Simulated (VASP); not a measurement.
**Mo3Ir4: single point with PBE**

Mo3Ir4:

```
CELL_PARAMETERS angstrom
4.47680 0.00000 0.00000
0.00000 4.47680 0.00000
0.00000 0.00000 4.47680
ATOMIC_POSITIONS crystal
Mo 0.50000 0.50000 0.00000
Mo 0.00000 0.50000 0.50000
Mo 0.50000 0.00000 0.50000
Ir 0.50000 0.50000 0.50000
Ir 0.50000 0.00000 0.00000
Ir 0.00000 0.50000 0.00000
Ir 0.00000 0.00000 0.50000
```

The cell was built by a generator and needn't be a form met in nature.

```yaml
Program: VASP 6.6.1
Task: single point
Functional: PBE
Potentials_or_basis: VASP PAW PBE potentials, release 64 (Mo_sv, Ir)
Cutoff: 520 eV
k_mesh: 6 × 6 × 6
Occupations: fermi-dirac, width 0.05 eV
Spin: no spin polarisation
Further_INCAR_settings: ALGO = Normal; EDIFF = 1e-07; NBANDS = 48
```

| Item | Value |
| --- | --- |
| Pressure | 177.4 GPa |
| Band gap on the k mesh | none (metal or under the smearing width) |

Levels at points of the mesh, in eV from the Fermi level:
```
           k point  band 37  band 38  band 39  band 40  band 41  band 42
(0.00, 0.00, 0.00)    -0.39     0.60     0.60     0.87     0.87     0.87
(0.50, 0.00, 0.00)    -0.39     0.38     0.68     0.89     1.23     1.23
(0.50, 0.50, 0.00)    -1.37    -1.18    -1.18    -0.77    -0.38    -0.38
(0.50, 0.50, 0.50)    -1.80    -1.80    -1.80    -1.61    -1.61    -1.61
```

Wall time 2.7 min on 1 thread of Intel(R) Xeon(R) Platinum 8375C CPU @ 2.90GHz (Ice Lake), with other jobs on the host, peak memory 0.23 GiB.

Caveat: the pressure on the cell as given is tens of GPa. The run has no spin-orbit coupling, so splittings on Ir are missing.
